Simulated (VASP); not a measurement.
Input:

```
CELL_PARAMETERS angstrom
      3.92000     0.00000     0.00000
      0.00000     3.92000     0.00000
      0.00000     0.00000     3.92000
ATOMIC_POSITIONS crystal
  Ti 0.99370 0.01374 0.01280
  Pt 0.01022 0.48850 0.49204
  Pt 0.48836 0.01025 0.49282
  Pt 0.50772 0.48751 0.00234
```

The numbers are results of PBE GGA, VASP's PBE PAW potentials (set 64) (plane waves; VASP), not measurements. Numerical set-up: 300 eV cut-off, 5×5×5 Γ-centred mesh, Gaussian smearing of 0.10 eV, potentials Ti_sv Pt.

At this cut-off the stress carries a Pulay error, which pulls relaxed volumes low.

Give the force on each atom (eV/Å).

| atom | Fx | Fy | Fz |
|---|---|---|---|
| Ti1 | 0.127 | -0.418 | -0.356 |
| Pt2 | -0.742 | 0.824 | 0.419 |
| Pt3 | 0.641 | -1.216 | 0.416 |
| Pt4 | -0.027 | 0.809 | -0.480 |

Give the stress tensor in GPa (positive for a compressed cell).

```
 6.37  -1.23  -0.08
-1.23   6.57   0.02
-0.08   0.02   5.63
```
The pressure is its mean diagonal, 6.19 GPa.

The structure is a typed Pt3Ti crystal. The cell was not relaxed at this level, atoms are displaced from their ideal sites. The k-mesh is coarse (spacing up to 0.32 per Å, 2π included), so the numbers may not be converged in it.
